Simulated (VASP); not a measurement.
Calculation: PBE GGA, VASP's PBE PAW potentials (set 64) (plane waves; VASP).

VASP input:

### KPOINTS
```
Automatic mesh
0
Gamma
14 14 8
0 0 0
```

**INCAR**
```
LWAVE = .False.
SIGMA = 0.1   # width (eV)
SYSTEM = Ru
PREC = Accurate
EDIFF = 1E-7
NELM = 100   # most electronic steps
ALGO = Normal   # blocked Davidson
ISMEAR = 1   # Methfessel-Paxton
LASPH = .True.
LMAXMIX = 4
ENCUT = 480   # plane-wave cut-off (eV)
LCHARG = .False.
GGA = PE
ISIF = 2
LREAL = .False.   # projection in real space or not
```

POSCAR:
```
Ru
1
    1.3595950304    -2.3548878277     0.0000000000
    1.3595950304     2.3548878277     0.0000000000
    0.0000000000     0.0000000000     4.2855853732
Ru
2
Direct
  0.3333330000   0.6666670000   0.2500000000
  0.6666670000   0.3333330000   0.7500000000
```

POTCAR, in this order: Ru_pv (PBE.64 set). Program: vasp_std.

### Question
Estimate the energy per atom (σ→0), pressure, band gap (on the k-mesh).

### Answer

```yaml
energy per atom (σ→0): -9231 meV/atom
band gap (on the k-mesh): none (metal, semimetal or under 0.01 eV)
pressure: 1.03 GPa
```

**OSZICAR**
```
...
DAV:   6    -0.185539694613E+02    0.12666E+01   -0.34320E+00  4362   0.194E+01    0.448E+00
DAV:   7    -0.184706784473E+02    0.83291E-01   -0.26239E-01  4430   0.484E+00    0.108E+00
DAV:   8    -0.184625231291E+02    0.81553E-02   -0.68544E-03  4490   0.984E-01    0.204E-01
DAV:   9    -0.184624820202E+02    0.41109E-04   -0.54647E-04  5456   0.250E-01    0.483E-02
DAV:  10    -0.184624888228E+02   -0.68025E-05   -0.19327E-05  4774   0.453E-02    0.189E-02
DAV:  11    -0.184624946596E+02   -0.58368E-05   -0.13608E-06  4672   0.106E-02    0.264E-03
DAV:  12    -0.184624946219E+02    0.37729E-07   -0.44153E-08  2562   0.171E-03
   1 F= -.18462495E+02 E0= -.18462026E+02  d E =-.140482E-02
```

The compound is Ru in the hcp structure. The cell was held fixed and isn't quite at equilibrium at these settings: about 1 GPa of pressure is left.
